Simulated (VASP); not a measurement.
A convergence study with VASP on Na (space group Im-3m): a few settings are varied, all else stays as given below, so the limit is that of these other settings.

```yaml
crystal:
  lattice:
    - [-2.14065, 2.14065, 2.14065]
    - [2.14065, -2.14065, 2.14065]
    - [2.14065, 2.14065, -2.14065]
  atoms:
    - { symbol: Na, position: [0.00000, 0.00000, 0.00000] }
```

The numbers are results of PBE GGA, VASP's PBE PAW potentials (set 64) (plane waves; VASP), not measurements. The last row used: 300 eV cut-off, 18×18×18 Γ-centred mesh, first-order Methfessel-Paxton smearing of 0.010 eV, potentials Na_pv.

| setting | E (eV/atom) | irreducible k-points |
|---|---|---|
| SIGMA = 1.0 | -1.3082 | 195 |
| SIGMA = 0.5 | … | 195 |
| SIGMA = 0.3 | -1.3090 | 195 |
| SIGMA = 0.2 | -1.3092 | 195 |
| SIGMA = 0.1 | -1.3091 | 195 |
| SIGMA = 0.05 | -1.3091 | 195 |
| SIGMA = 0.02 | -1.3090 | 195 |
| SIGMA = 0.01 | -1.3090 | 195 |

Problem. One entry is withheld; estimate it from the trend.

Solution. 
- SIGMA = 0.5, E (eV/atom): -1.3088

Left out are rungs that failed or repeat a setting and relaxations that didn't move; long series are thinned to 24 rows.

The structure is a typed Na crystal (space group no. 229). The cell was not relaxed at this level.
